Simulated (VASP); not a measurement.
These are PBEsol GGA, VASP's PBE PAW potentials (set 64) (plane waves; VASP) values and carry that method's errors.

The input files of a VASP run:

File KPOINTS:
```
Automatic mesh
0
Gamma
7 7 7
0 0 0
```

**POSCAR**
```
ErBRh3
1
    4.1304592745     0.0000000000    -0.0000000000
   -0.0000000000     4.1304592745    -0.0000000000
   -0.0000000000     0.0000000000     4.1304592745
Er B Rh
1 1 3
Direct
  0.0000000000   0.0000000000   0.0000000000
  0.5000000000   0.5000000000   0.5000000000
  0.0000000000   0.5000000000   0.5000000000
  0.5000000000   0.0000000000   0.5000000000
  0.5000000000   0.5000000000   0.0000000000
```

INCAR:
```
ALGO = Normal
EDIFF = 1E-6
EDIFFG = -0.02
ENCUT = 520
GGA = PS
IBRION = 2
ISIF = 3
ISMEAR = 1
ISPIN = 2
LASPH = .TRUE.
LCHARG = .FALSE.
LMAXMIX = 6
LORBIT = 10
LREAL = .FALSE.
LWAVE = .FALSE.
NELM = 100
NSW = 60
PREC = Accurate
SIGMA = 0.1
SYSTEM = ErBRh3
```

POTCAR, in this order: Er_3 B Rh_pv (PBE.64 set). Program: vasp_std. The INCAR's line for the spin-polarised start is left out here.

Output of the run:

File OSZICAR:
```
       N       E                     dE             d eps       ncg     rms          rms(c)
DAV:   1     0.563640575394E+03    0.56364E+03   -0.33102E+04  4208   0.190E+03
DAV:   2    -0.150643150909E+02   -0.57870E+03   -0.56960E+03  4204   0.685E+02
DAV:   3    -0.429628425967E+02   -0.27899E+02   -0.26408E+02  4504   0.153E+02
DAV:   4    -0.437434434716E+02   -0.78060E+00   -0.76601E+00  4400   0.216E+01
DAV:   5    -0.437561094761E+02   -0.12666E-01   -0.12536E-01  3976   0.188E+00    0.424E+01
DAV:   6    -0.409996809551E+02    0.27564E+01   -0.27842E+01  3752   0.338E+01    0.124E+01
DAV:   7    -0.405492103113E+02    0.45047E+00   -0.54980E+00  4304   0.171E+01    0.126E+01
DAV:   8    -0.404564623136E+02    0.92748E-01   -0.36767E-01  3808   0.403E+00    0.262E+00
DAV:   9    -0.404577120869E+02   -0.12498E-02   -0.13082E-02  4448   0.757E-01    0.487E-01
DAV:  10    -0.404572396977E+02    0.47239E-03   -0.66579E-04  4120   0.187E-01    0.182E-01
DAV:  11    -0.404571362023E+02    0.10350E-03   -0.69825E-04  4360   0.206E-01    0.546E-02
DAV:  12    -0.404571528261E+02   -0.16624E-04   -0.56208E-05  3656   0.519E-02    0.342E-02
DAV:  13    -0.404571823912E+02   -0.29565E-04   -0.51415E-05  4120   0.425E-02    0.247E-02
DAV:  14    -0.404571962040E+02   -0.13813E-04   -0.19294E-05  3686   0.241E-02    0.177E-02
DAV:  15    -0.404572168035E+02   -0.20600E-04   -0.10711E-04  4376   0.587E-02    0.189E-02
DAV:  16    -0.404572186036E+02   -0.18001E-05   -0.96753E-06  3578   0.179E-02    0.426E-03
DAV:  17    -0.404572190095E+02   -0.40589E-06   -0.29236E-06  2254   0.120E-02
   1 F= -.40457219E+02 E0= -.40455247E+02  d E =-.404572E+02  mag=    -0.0020
```

**OUTCAR**
```
------------------------ aborting loop because EDIFF is reached ----------------------------------------
  FORCE on cell =-STRESS in cart. coord.  units (eV):
  Direction    XX          YY          ZZ          XY          YZ          ZX
  --------------------------------------------------------------------------------------
  Total        0.0329919      0.0329919      0.0329919      0.0000000      0.0000000      0.0000000
  in kB        0.7501055      0.7501055      0.7501055      0.0000000      0.0000000      0.0000000
  external PRESSURE =       0.7501055 kB  Pullay stress =       0.0000000 kB
  volume of cell :       70.47
      direct lattice vectors                 reciprocal lattice vectors
     4.130459274  0.000000000  0.000000000     0.242103828  0.000000000  0.000000000
     0.000000000  4.130459274  0.000000000     0.000000000  0.242103828  0.000000000
     0.000000000  0.000000000  4.130459274     0.000000000  0.000000000  0.242103828
 POSITION                                       TOTAL-FORCE (eV/Angst)
 -----------------------------------------------------------------------------------
      0.00000      0.00000      0.00000         0.000000      0.000000      0.000000
      2.06523      2.06523      2.06523         0.000000      0.000000      0.000000
      0.00000      2.06523      2.06523         0.000000      0.000000      0.000000
      2.06523      0.00000      2.06523         0.000000      0.000000      0.000000
      2.06523      2.06523      0.00000         0.000000      0.000000      0.000000
 -----------------------------------------------------------------------------------
    total drift:                                0.000000     -0.000000     -0.000000
  FREE ENERGIE OF THE ION-ELECTRON SYSTEM (eV)
  ---------------------------------------------------
  free  energy   TOTEN  =       -40.4572190095 eV

  energy  without entropy=      -40.4513022203  energy(sigma->0) =      -40.45524675

 total charge

# of ion       s       p       d       tot
------------------------------------------
    1        0.506   6.927   1.302   8.735
    2        0.758   1.180   0.000   1.939
    3        0.387   6.297   7.271  13.955
    4        0.387   6.297   7.271  13.955
    5        0.387   6.297   7.271  13.955
--------------------------------------------------
tot          2.424  27.000  23.115  52.539

 magnetization (x)

# of ion       s       p       d       tot
------------------------------------------
    1        0.000   0.000   0.000   0.000
    2        0.000   0.000   0.000   0.000
    3       -0.000  -0.000  -0.000  -0.000
    4       -0.000  -0.000  -0.000  -0.000
    5       -0.000  -0.000  -0.000  -0.000
--------------------------------------------------
tot         -0.000   0.000  -0.001  -0.001

 reached required accuracy - stopping structural energy minimisation
```
(Selected blocks of OUTCAR.)

OUTCAR:
```
 val. band max:        8.4974388425   @ k =   0.2857   0.1429   0.0000

 cond. band min:       8.5110406476   @ k =   0.1429   0.1429   0.0000


 Fermi energy:         8.4981566966

 spin component 1

 k-point     1 :       0.0000    0.0000    0.0000
  band No.  band energies     occupation
      1     -37.9424      1.00000
      2     -37.9424      1.00000
      3     -37.9424      1.00000
      4     -37.4251      1.00000
      5     -37.4251      1.00000
      6     -37.4251      1.00000
      7     -37.4167      1.00000
      8     -37.4167      1.00000
      9     -37.4167      1.00000
     10     -15.0455      1.00000
     11     -15.0455      1.00000
     12     -15.0455      1.00000
     13      -1.8336      1.00000
     14       2.8172      1.00000
     15       3.9438      1.00000
     16       3.9438      1.00000
     17       3.9438      1.00000
     18       4.0419      1.00000
     19       4.0419      1.00000
     20       6.6349      1.00000
     21       6.6349      1.00000
     22       6.6349      1.00000
     23       7.1901      1.00000
     24       7.1901      1.00000
     25       7.7755      1.00000
     26       7.7755      1.00000
     27       7.7755      1.00000
     28       8.8023     -0.00007
     29       8.8110     -0.00004
     30       8.8110     -0.00004
     31       8.8110     -0.00004
     32      12.5257      0.00000
     33      12.5257      0.00000
     34      15.1401      0.00000

 k-point     2 :       0.1429    0.0000    0.0000
  band No.  band energies     occupation
      1     -37.9399      1.00000
      2     -37.9399      1.00000
      3     -37.9375      1.00000
      4     -37.4300      1.00000
      5     -37.4260      1.00000
      6     -37.4260      1.00000
      7     -37.4180      1.00000
      8     -37.4180      1.00000
      9     -37.4170      1.00000
     10     -15.0659      1.00000
     11     -15.0480      1.00000
     12     -15.0480      1.00000
...
```

The 4f electrons are frozen in the core of the lanthanide potential, so 4f levels and their magnetism are missing. The run gives a metal: the printed band edges are only the mesh's levels on either side of the Fermi energy, not a gap. The run has a spin-polarised start.

The structure comes from a computed database's ErBRh3 entry (Pm-3m); how it stands against other phases isn't given here. It was relaxed first. The start is the result of an earlier pass.
